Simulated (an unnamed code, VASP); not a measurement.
## HPtBr3 in VASP and in the unnamed code

```xyz
5
Lattice="4.8311 0.0000 0.0000 0.0000 4.8311 0.0000 0.0000 0.0000 4.8311" Properties=species:S:1:pos:R:3 pbc="T T T"
H     0.0000    0.0000    0.0000
Pt    2.4156    2.4156    2.4156
Br    2.4156    0.0000    0.0000
Br    0.0000    2.4156    0.0000
Br    0.0000    0.0000    2.4156
```

Change from the starting cell: species swapped into the EuHfO3 type (Pm-3m, No. 221).

Alike in both runs: task relaxation of cell and atoms; functional PBE; k mesh 4 × 4 × 4; occupations gaussian, width 0.1 eV; no spin polarisation.

|  | VASP | unnamed code |
| --- | --- | --- |
| version | VASP 6.6.1 | unnamed code |
| potentials or method | VASP PAW PBE potentials, release 64 (H, Pt, Br) | scalar-relativistic, plane waves, PAW |
| plane-wave cutoff (eV) | 600 | 420 |
| valence electrons in the cell | 32 | 40 |

```tsv
	VASP	unnamed code	unnamed code less VASP
gap on the k mesh at the Fermi level, each at its own relaxed structure (eV)	none	none	-
relaxed volume (Å³/atom)	19.39	19.46	+0.068
relaxed cell length with the largest relative difference (Å)	4.594	4.599	+0.0053
energy change over the relaxation (meV/atom)	-54	-54	+0.2
```

A gap of «none» marks a metal or a gap that the smearing closes. The two sets of potentials don't hold the same shells in valence.

The runs have no spin-orbit coupling, so splittings on Pt are missing.

Run times:

|  | VASP | unnamed code |
| --- | --- | --- |
| wall time | not given | 8.1 s |
| run on | 1 core | 1 thread |
| processor | Intel Xeon Platinum 8488C (Sapphire Rapids) | Intel Xeon Platinum 8259CL (Skylake/Cascade Lake) |
| launch command | `mpirun -np 1 vasp_std > vasp.out` | `dft run input.yaml --threads 1 --pin off --max-ram 2048MiB --backend cpu --events-out ev --progress --plain --runs-dir out` |

Each run was timed once on a host shared with other jobs, which can slow it. The unnamed code's time covers its whole relaxation, of 3 steps. The unnamed code was a development build. These times show the scale of the cost.
